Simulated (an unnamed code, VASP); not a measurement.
# PtS2: VASP beside the unnamed code

Wanted: the spread between two codes on one cell, functional and k mesh. Of the first pair: The structure shown is the start of the unnamed-code relaxation below; VASP solves that cell, so the two are compared at the walk's first step.

Program: the unnamed code. Level of theory: plane waves, with VASP 6.6.1 beside it; PBEsol. Results are calculated unless marked as measured.

## 1. Starting point

The cell holds 3 atoms: 1 Pt and 2 S. Cell: a = 3.520 Å, b = 3.520 Å, c = 29.504 Å, α = 90.0°, β = 90.0°, γ = 120.0°. Vacuum lies along c. The height across the vacuum is the one that the program set for its solve, not the one typed.

## 2. The unnamed code: relaxation, PBEsol

The unnamed code runs on its PAW soft_1 files.

The two programs are compared at the cell with which this relaxation starts, whose forces are those of its first step.

The input, input.yaml:

```yaml
crystal:
  lattice:
    - [3.52, 0.0, 0.0]
    - [-1.76, 3.04841, 0.0]
    - [0.0, 0.0, 20.0]
  atoms:
    - { symbol: Pt, position: [0.0, 0.0, 0.5] }
    - { symbol: S, position: [0.333333, 0.666667, 0.5713] }
    - { symbol: S, position: [0.666667, 0.333333, 0.4287] }
  periodic: [true, true, false]
kpoints:
  mp_grid: { grid: [6, 6, 1] }
hamiltonian:
  xc: pbesol
  pseudopotentials: { kind: paw, paw: { folder: soft_1 }, xc_functional: pbe }
scf:
  occupations: { method: gaussian, width: 0.1 }
output:
  forces: true
  stress: true
  eigenvalues: true
relax:
  adjacent_minimum: "off"
  f_tol: 0.05
  max_steps: 80
  cell: { stress_2d_tol: 0.02 }
```

Command:

```
$ dft run input.yaml --threads 4 --pin off --max-ram 16384MiB --backend cpu --events-out ev --progress --plain --runs-dir out
```

Numbers of over 12 decimals in the logs are rounded to 6 here.

What it wrote:

```text
Warning: crystal.periodic: the lattice vector that does not repeat stood 0.000° off the slab's normal, 20.000 Å along it as the deck builds it. The run solves the slab on a vector along the normal, 29.504 Å long, with every atom where it was (on the deck's vector they left 17.15 Å outside them, and the widest stretch free of ions among them is 1.43 Å). A fractional position that the run reports is one of the run's ce [...]
Warning: the atoms were moved onto the symmetric positions of the space group found under crystal.symmetry.tolerance 1.0e-5 (fractional; no operation is sought that the atoms, as they stand in a round, miss by more than twice it, and no atom is moved by as much as it), and the run uses the moved positions. Before a round's move an operation carried an atom to 3.52e-6 Å from where it should land, the largest such dist [...]
[...]
SCF iter   8: F=—  HF=-14156.379245 eV  |F-HF|=—  |Δ(HF+E_count)|=   8.59e-7  Δρ=1.10e-5  dr2=3.28e-7  ethr=1.11e-8  ⟨swp⟩=2.9  Hψ=245  notcnv=0
SCF iter   9: F=-14156.379245 eV  HF=-14156.379245 eV  |F-HF|=4.91e-9  |Δ(HF+E_count)|=   1.13e-7  Δρ=1.24e-6  dr2=5.81e-9  ethr=1.00e-9  ⟨swp⟩=13.1  Hψ=897  notcnv=0
SCF 2 converged in 9 iterations: F = -14156.379245 eV  dr2 = 5.81e-9
relax step   2: F+E_penalty+E_count = -14156.37924508 eV  Δ(F+E_penalty+E_count) = -4.765e-1 eV  max|allowed force component| = 9.888e-3 eV/Å  Δτ_max = 0.1949 Å  P = +0.788 N/m  Ω = 315.100 Å³  energy of the carried Pulay correction = +5.892e-5 eV  fix = [c, alpha, beta]  reactions: c +0.000 N/m  (9 SCF iters, dr2 threshold 3.00e-7 eV, accepted)
[...]
relax step   3: F+E_penalty+E_count = -14156.38285084 eV  Δ(F+E_penalty+E_count) = -3.606e-3 eV  max|allowed force component| = 1.410e-2 eV/Å  Δτ_max = 0.0120 Å  P = +0.091 N/m  Ω = 318.844 Å³  energy of the carried Pulay correction = -8.862e-5 eV  fix = [c, alpha, beta]  reactions: c +0.000 N/m  (6 SCF iters, dr2 threshold 3.00e-7 eV, accepted)
[...]
relax step   4: F+E_penalty+E_count = -14156.38294281 eV  Δ(F+E_penalty+E_count) = -9.198e-5 eV  max|allowed force component| = 3.012e-3 eV/Å  Δτ_max = 0.0037 Å  P = +0.010 N/m  Ω = 319.591 Å³  energy of the carried Pulay correction = -1.178e-4 eV  fix = [c, alpha, beta]  reactions: c +0.000 N/m  (6 SCF iters, dr2 threshold 1.26e-8 eV, accepted)
[...]
relax step   5: F+E_penalty+E_count = -14156.38308816 eV  Δ(F+E_penalty+E_count) = -1.453e-4 eV  max|allowed force component| = 2.921e-3 eV/Å  Δτ_max = 0.0000 Å  P = +0.016 N/m  Ω = 319.591 Å³  fix = [c, alpha, beta]  reactions: c +0.000 N/m  stress off target by 1.58e-2 N/m on what of the cell is left free  SCF on the basis re-selected at this cell (its energy is not comparable with the rows above)  (7 SCF iters)
basis re-selected at this cell: Δ(F+E_penalty+E_count) = -1.453e-4 eV, ΔP = +0.006 N/m vs the last step (what re-selecting the basis moved, of the pressure what is left beyond the Pulay correction that the steps carried, after the strain that the cell walked since its last selection, with what the two solves' SCF thresholds leave and, on support functions, any second-order correction that the steps lacked; it is no m [...]
SCF converged after 7 iterations
Free energy (F): -14156.383088 eV
Harris-Foulkes:  -14156.383088 eV  (|F-HF|=1.18e-9)
Internal energy: -14156.383088 eV  (E = F + TS)
E sigma→0 (E₀):  -14156.383088 eV
Fermi energy:    -5.319802 eV
--- Per-component energies (eV) ---
  E_band       = -811.159152
  E_kinetic    = 805.973062
  E_local      = -49909.990027  (includes V_loc(G=0)·N_el)
  E_nonlocal   = 275.614282
  E_hartree    = 24395.847920
  E_xc         = -406.405779
  E_vxc        = -435.217804  (∫ρ·V_xc dr)
  E_paw        = -10530.042493  (= ΣΔE_a)
  E_vpaw       = -339.235603  (= ΣTr[D̂ρ^β])
  E_aug_tail   = 0.001110  (compensation charges beyond the density's cutoff)
  E_ewald      = 21212.207908
  E_core_change = 0.410930  (= ΣΔE_core)
  E_smearing   = -0.000000  (= −TS)
  E_closure    = 0.000000  (closes the sum)
  Σ components = -14156.383088   (vs F -14156.383088, Δ=0.00e0)
--- Forces (eV/Å), atoms counted from 1 ---
  atom   1  Pt    -0.00000000    -0.00000000     0.00000000
  atom   2  S      0.00000000    -0.00000000     0.00292120
  atom   3  S      0.00000000     0.00000000    -0.00292120
  max |Σ_I F_I| component: 9.25e-18 eV/Å
--- 2D stress c σ (N/m, compression-positive) ---
        0.015775       0.000000      -0.000000
       -0.000000       0.015775      -0.000000
       -0.000000      -0.000000       0.000000
  P = ½ c Tr σ = 0.0158 N/m
--- Band table (eV; the first three rows and the last of 7) ---
  k-point 0: bands = ["-105.0716", "-59.1933", "-59.1933", "-59.0859", "-20.6029", "-18.1945", "-12.1547", "-12.1547", "-11.7318", "-9.3723", "-9.3723", "-7.1483", "-7.0724", "-6.6427", "-6.6427", "-3.0351", "-3.0351", "-0.8487", "-0.6581"]
  k-point 1: bands = ["-105.0715", "-59.1991", "-59.1947", "-59.0852", "-20.2489", "-18.2873", "-12.0893", "-11.9436", "-11.4222", "-9.9550", "-9.5940", "-8.1300", "-6.6321", "-6.5796", "-6.3814", "-4.2885", "-3.4007", "-0.1523", "0.0084"]
  k-point 2: bands = ["-105.0713", "-59.2107", "-59.1977", "-59.0837", "-19.3957", "-18.4623", "-12.1893", "-11.6064", "-11.2003", "-10.4554", "-9.5307", "-8.5505", "-7.5579", "-7.2605", "-6.7994", "-4.1586", "-3.4365", "-0.6906", "1.0341"]
  k-point 6: bands = ["-105.0711", "-59.2096", "-59.2096", "-59.0825", "-18.5690", "-18.5690", "-11.9343", "-11.7337", "-11.7337", "-9.9009", "-9.9009", "-8.9544", "-8.7093", "-7.0969", "-7.0969", "-4.1750", "-4.1750", "0.6050", "2.6431"]
--- Relaxed structure (4 steps of the walk, 4 accepted, 1 SCFs on fresh bases) ---
  F+E_penalty+E_count = -14156.38308816 eV   max|allowed force component| = 2.921e-3 eV/Å   (the final SCF, on the basis selected at the relaxed cell)
  cell:  # Å, volume = 319.5906 Å³
    - [3.536643, 0.0, 0]
    - [-1.768321, 3.062823, 0]
    - [0, 0, 29.504]
  atoms:
    - { symbol: Pt, position: [0, 0, 0.338937] }
    - { symbol: S, position: [0.333333, 0.666667, 0.380133] }
    - { symbol: S, position: [0.666667, 0.333333, 0.297741] }
```

Run time: 4.8 s. Hardware: 4 threads of Arm Neoverse V2, shared host; peak memory 0.53 GiB.

The column dr2 measures how far the density is from self-consistency, as an energy; F and HF (Harris–Foulkes) agree once it is small.

## 3. VASP: single point, PBEsol, start cell, pair 1

The same cell, functional, mesh and smearing now go to VASP, with its own data sets.

Lines of VASP's logs that name or quote its potential files are left out.

The input, INCAR:

```
SYSTEM = PtS2
PREC = Accurate
ENCUT = 400
EDIFF = 1E-06
NELM = 120
ISMEAR = 0
SIGMA = 0.1
LREAL = .FALSE.
ALGO = Normal
GGA = PS
NBANDS = 17
LASPH = .TRUE.
LORBIT = 11
LWAVE = .FALSE.
LCHARG = .FALSE.
ISIF = 2
LDIPOL = .TRUE.
IDIPOL = 3
DIPOL = 0.5 0.5 0.339
LVHAR = .TRUE.
GGA_COMPAT = .FALSE.
EFERMI = MIDGAP
NELMDL = -8
KPAR = 2
```

The input, POSCAR:

```
PtS2
1.0
    3.5200000000      0.0000000000      0.0000000000
   -1.7600000000      3.0484100000      0.0000000000
    0.0000000000      0.0000000000     29.5040000000
Pt S
1 2
Direct
    0.0000000000      0.0000000000      0.3389370933
    0.3333333333      0.6666666667      0.3872695228
    0.6666666667      0.3333333333      0.2906046638
```

The input, KPOINTS:

```
Automatic mesh
0
Gamma
6 6 1
0 0 0
```

PAW data sets: Pt and S (PBE family, release 64).

Command:

```
$ mpirun -np 2 vasp_std
```

What it wrote:

```text
[banner, memory and clock lines left out]
running    2 mpi-ranks, on    1 nodes
 distrk:  each k-point on    1 cores,    2 groups
 distr:  one band on    1 cores,    1 groups

 POSCAR found type information on POSCAR PtS
 POSCAR found :  2 types and       3 ions
|                                                                             |
|               ----> ADVICE to this user running VASP <----                  |
|                                                                             |
|     You enforced a specific xc type in the INCAR file but a different       |
|     [... a line on the potential file left out ...]
|     I HOPE YOU KNOW WHAT YOU ARE DOING!                                     |
|                                                                             |

 LDA part: xc-table for (Slater+PW92), standard interpolation
 POSCAR, INCAR and KPOINTS ok, starting setup
 FFT: planning ... GRIDC
 FFT: planning ... GRID_SOFT
 FFT: planning ... GRID
 WAVECAR not read
 entering main loop
       N       E                     dE             d eps       ncg     rms          rms(c)
DAV:   1     0.161647071749E+03    0.16165E+03   -0.62452E+03   238   0.748E+02
DAV:   2     0.223166131605E+01   -0.15942E+03   -0.15005E+03   382   0.155E+02
DAV:   3    -0.173804746298E+02   -0.19612E+02   -0.19426E+02   304   0.703E+01
DAV:   4    -0.177515100983E+02   -0.37104E+00   -0.37026E+00   314   0.116E+01
DAV:   5    -0.177607719692E+02   -0.92619E-02   -0.92600E-02   330   0.178E+00
DAV:   6    -0.177610583480E+02   -0.28638E-03   -0.28638E-03   339   0.303E-01
DAV:   7    -0.177610689393E+02   -0.10591E-04   -0.10591E-04   338   0.532E-02
DAV:   8    -0.177610695081E+02   -0.56884E-06   -0.56877E-06   298   0.113E-02    0.146E+01
DAV:   9    -0.168226740072E+02    0.93840E+00   -0.69471E+00   285   0.242E+01    0.983E+00
DAV:  10    -0.165159458320E+02    0.30673E+00   -0.20217E+00   269   0.143E+01    0.387E+00
DAV:  11    -0.164571608906E+02    0.58785E-01   -0.15212E-01   319   0.347E+00    0.946E-01
DAV:  12    -0.164513867851E+02    0.57741E-02   -0.25051E-02   282   0.138E+00    0.282E-01
DAV:  13    -0.164515309968E+02   -0.14421E-03   -0.24954E-03   322   0.332E-01    0.195E-01
DAV:  14    -0.164516004201E+02   -0.69423E-04   -0.26549E-04   304   0.157E-01    0.814E-02
DAV:  15    -0.164515560969E+02    0.44323E-04   -0.14379E-04   314   0.112E-01    0.387E-02
DAV:  16    -0.164515556770E+02    0.41986E-06   -0.15617E-05   314   0.224E-02    0.148E-02
DAV:  17    -0.164515725803E+02   -0.16903E-04   -0.27475E-05   277   0.231E-02    0.291E-02
DAV:  18    -0.164515757897E+02   -0.32094E-05   -0.29669E-06   305   0.116E-02    0.109E-02
DAV:  19    -0.164515934877E+02   -0.17698E-04   -0.16243E-06   221   0.705E-03    0.657E-03
DAV:  20    -0.164516031716E+02   -0.96839E-05   -0.53942E-07   248   0.443E-03    0.364E-03
DAV:  21    -0.164516179620E+02   -0.14790E-04   -0.73103E-07   214   0.331E-03    0.104E-03
DAV:  22    -0.164516214673E+02   -0.35053E-05   -0.96415E-08   242   0.123E-03    0.754E-04
DAV:  23    -0.164516251501E+02   -0.36828E-05   -0.74767E-08   240   0.853E-04    0.345E-04
DAV:  24    -0.164516259598E+02   -0.80967E-06   -0.12987E-08   266   0.514E-04
   1 F= -.16451626E+02 E0= -.16451626E+02  d E =-.464127E-28
```

OUTCAR, selected parts (step 3):

```text
ion  position               nearest neighbor table
   1  0.000  0.000  0.339-   3 2.48   2 2.48   3 2.48   2 2.48   3 2.48   2 2.48
   2  0.333  0.667  0.387-   1 2.48   1 2.48   1 2.48
   3  0.667  0.333  0.291-   1 2.48   1 2.48   1 2.48

  LATTYP: Found a hexagonal cell.
 ALAT       =     3.5200000000
 C/A-ratio  =     8.3818181818

 Subroutine GETGRP returns: Found 12 space group operations
 (whereof  6 operations were pure point group operations)

The static configuration has the point symmetry C_3v.
 The point group associated with its full space group is D_3d.

 Found      7 irreducible k-points:

   k-points           NKPTS =      7   k-points in BZ     NKDIM =      7   number of bands    NBANDS=     17

   dimension x,y,z NGX =    24 NGY =   24 NGZ =  192
   dimension x,y,z NGXF=    48 NGYF=   48 NGZF=  384

   ENCUT  =  400.0 eV  29.40 Ry    5.42 a.u.   5.74  5.74 48.11*2*pi/ulx,y,z

   NELECT =      22.0000    total number of electrons

 k-points in reciprocal lattice and weights: Automatic mesh
   0.00000000  0.00000000  0.00000000       0.028
   0.16666667  0.00000000  0.00000000       0.167
   0.33333333  0.00000000  0.00000000       0.167
   0.50000000 -0.00000000  0.00000000       0.083
   0.16666667  0.16666667  0.00000000       0.167
   0.33333333  0.16666667  0.00000000       0.333
   0.33333333  0.33333333  0.00000000       0.056

 dipolmoment           0.000000      0.000000      0.000001 electrons x Angstroem

 average (electrostatic) potential at core
       1 -77.8768       2 -95.3305       3 -95.3305

 E-fermi :  -3.3049

 k-point     1 :       0.0000    0.0000    0.0000
  band No.  band energies     occupation
    ...
      7      -6.6399      2.00000
      8      -5.4392      2.00000
      9      -5.1747      2.00000
     10      -4.1460      2.00000
     11      -4.1460      2.00000
     12      -1.5024      0.00000
     13      -1.5024      0.00000
     14       0.9129      0.00000
     15       1.7613      0.00000
     16       2.0496      0.00000
    ...

 k-point     2 :       0.1667    0.0000    0.0000
  band No.  band energies     occupation
    ...
      7      -6.7970      2.00000
      8      -5.9909      2.00000
      9      -4.8514      2.00000
     10      -4.2362      2.00000
     11      -4.0877      2.00000
     12      -2.4895      0.00000
     13      -1.7503      0.00000
     14       1.7283      0.00000
     15       2.1765      0.00000
     16       2.5128      0.00000
    ...

 k-point     3 :       0.3333    0.0000    0.0000
  band No.  band energies     occupation
    ...
      7      -6.5841      2.00000
      8      -6.2733      2.00000
      9      -5.6275      2.00000
     10      -4.6064      2.00000
     11      -4.6022      2.00000
     12      -2.2534      0.00000
     13      -1.8069      0.00000
     14       1.2748      0.00000
     15       2.7602      0.00000
     16       3.4124      0.00000
    ...

  Total       -3.9485944     -3.9485959     -6.4408771      0.0000000     -0.0000000      0.0000000
  in kB      -19.9827919    -19.9827995    -32.5955755      0.0000000     -0.0000000      0.0000000
  external PRESSURE =     -24.1870556 kB  Pullay stress =       0.0000000 kB

  energy-cutoff  :      400.00
  volume of cell :      316.59
      direct lattice vectors                 reciprocal lattice vectors
     3.520000000  0.000000000  0.000000000     0.284090909  0.164019932  0.000000000
    -1.760000000  3.048410000  0.000000000     0.000000000  0.328039863  0.000000000
     0.000000000  0.000000000 29.504000000     0.000000000  0.000000000  0.033893709

 POSITION                                       TOTAL-FORCE (eV/Angst)
 -----------------------------------------------------------------------------------
      0.00000      0.00000     10.00000         0.000000      0.000000      0.000000
     -0.00000      2.03227     11.42600         0.000000      0.000000     -2.250211
      1.76000      1.01614      8.57400        -0.000000      0.000000      2.250211
 -----------------------------------------------------------------------------------
    total drift:                               -0.000000     -0.000000     -0.000030

  FREE ENERGIE OF THE ION-ELECTRON SYSTEM (eV)
  ---------------------------------------------------
  free  energy   TOTEN  =       -16.4516259598 eV

  energy  without entropy=      -16.4516259598  energy(sigma->0) =      -16.45162596

 vacuum level on the upper side and lower side of the slab         2.079         2.079

 total charge
# of ion       s       p       d       tot
------------------------------------------
    1        0.627   0.627   7.901   9.155
    2        1.360   2.202   0.000   3.562
    3        1.360   2.202   0.000   3.562
--------------------------------------------------
tot          3.347   5.032   7.901  16.280

[... 3 further parts left out ...]
```

The gap is read on the k-mesh alone, so it is an upper bound where the band edges lie off the mesh. The PAW data sets were made with PBE, which is usual practice but a small mismatch for other functionals.

## 4. Comparison

Known differences besides the potentials themselves: the unnamed code cuts the interaction across the vacuum, VASP repeats the sheet with a dipole correction (LDIPOL); the data sets hold 30 valence electrons in the unnamed code (on its PAW soft_1 files) and 22 in VASP; the unnamed code makes its cores anew for this functional, VASP keeps those of its PBE data sets; the unnamed code takes its cutoff from its data sets, VASP runs at 400 eV. Total energies have different zeros and are not compared.

Forces (eV/Å; atoms numbered as in POSCAR):

```tsv
atom	unnamed code x, y, z	VASP x, y, z
Pt1	0.000, 0.000, 0.000	0.000, 0.000, 0.000
S2	0.000, 0.000, -2.232	0.000, 0.000, -2.250
S3	0.000, 0.000, 2.232	0.000, 0.000, 2.250
```

The forces differ by 8.5 meV/Å r.m.s., which is 0.8 % of the r.m.s. force of 1.061 eV/Å (both taken over all components). Where the cell holds vacuum, a pressure given here is an average over it and none of the material.

## 5. The unnamed code: relaxation, PBEsol

This run makes the geometry at which the two programs are then compared.

The structure compared here is the end of the unnamed-code relaxation.

This is the run of step 2 again, met here at its other cell.

## 6. VASP: single point, PBEsol, relaxed cell, pair 2

The same cell, functional, mesh and smearing now go to VASP, with its own data sets.

INCAR is that of step 3.

The input, POSCAR:

```
PtS2
1.0
    3.5366429900      0.0000000000      0.0000000000
   -1.7683214950      3.0628226735      0.0000000000
    0.0000000000      0.0000000000     29.5040000000
Pt S
1 2
Direct
    0.0000000000      0.0000000000      0.3389370933
    0.3333333333      0.6666666667      0.3801328872
    0.6666666667      0.3333333333      0.2977412994
```

KPOINTS is that of step 3.

Command:

```
$ mpirun -np 2 vasp_std
```

What it wrote:

```text
[banner, memory and clock lines left out]
running    2 mpi-ranks, on    1 nodes
[...]
[... a notice as in an earlier step ...]

 LDA part: xc-table for (Slater+PW92), standard interpolation
 POSCAR, INCAR and KPOINTS ok, starting setup
[...]
entering main loop
       N       E                     dE             d eps       ncg     rms          rms(c)
DAV:   1     0.166888346608E+03    0.16689E+03   -0.62529E+03   238   0.748E+02
DAV:   2    -0.945909996979E+00   -0.16783E+03   -0.15976E+03   420   0.158E+02
DAV:   3    -0.180474128495E+02   -0.17102E+02   -0.16996E+02   313   0.666E+01
DAV:   4    -0.183178542219E+02   -0.27044E+00   -0.27022E+00   313   0.101E+01
[...]
DAV:  25    -0.169398783149E+02   -0.10196E-05   -0.90487E-08   264   0.175E-03    0.144E-03
DAV:  26    -0.169398795356E+02   -0.12207E-05   -0.15378E-07   264   0.204E-03    0.336E-03
DAV:  27    -0.169398802063E+02   -0.67073E-06   -0.40103E-08   258   0.932E-04
   1 F= -.16939880E+02 E0= -.16939880E+02  d E =-.736728E-48
```

From OUTCAR (step 6):

```text
  Total       -0.1104175     -0.1104175     -0.0680809      0.0000000      0.0000000      0.0000000
  in kB       -0.5535473     -0.5535473     -0.3413044      0.0000000      0.0000000      0.0000000
  external PRESSURE =      -0.4827996 kB  Pullay stress =       0.0000000 kB

 POSITION                                       TOTAL-FORCE (eV/Angst)
 -----------------------------------------------------------------------------------
      0.00000      0.00000     10.00000        -0.000000      0.000000      0.000000
     -0.00000      2.04188     11.21544         0.000000     -0.000000     -0.018488
      1.76832      1.02094      8.78456         0.000000     -0.000000      0.018488
 -----------------------------------------------------------------------------------
    total drift:                               -0.000000      0.000000      0.000010

  FREE ENERGIE OF THE ION-ELECTRON SYSTEM (eV)
  ---------------------------------------------------
  free  energy   TOTEN  =       -16.9398802063 eV

  energy  without entropy=      -16.9398802063  energy(sigma->0) =      -16.93988021

[... 1 part as in an earlier step ...]

[... 2 further parts left out ...]
[key lines of the parts left out:]
E-fermi :  -3.2120
```

The run ends at a pressure of -0.05 GPa, with forces up to 0.018 eV/Å.

## 7. Side by side

What differs besides the data sets and the points named for the pairs above, as far as they apply: the data sets hold 30 valence electrons in the unnamed code (on its PAW soft_1 files) and 22 in VASP. Total energies have different zeros and are not compared.

Both answers:

```tsv
quantity	unnamed code	VASP	difference
gap on the k mesh (eV)	2.063	2.067	-0.005
```

The largest component of a force difference here is 21 meV/Å. A gap on the mesh is an upper bound, since the band edges may lie between its points; neither run holds spin-orbit coupling, which can move the band edges of a compound of Pt. Where the cell holds vacuum, a pressure given here is an average over it and none of the material.

(Continued in part 2 of 2.)

[Lines on the potential files, build, host, timing and source positions are cut from VASP's logs without a mark.]

[Logs are printed without paths, hosts, clocks, repeated set-up lines and the standing remarks that a program may print on its own settings, such as how far it seeks lower states.]

[Hosts, paths, dates, database ids (printed as entryN), source tags and the programs' standing remarks are cut or masked in the printed files.]

[VASP runs that did not converge can be left out without a line of their own.]
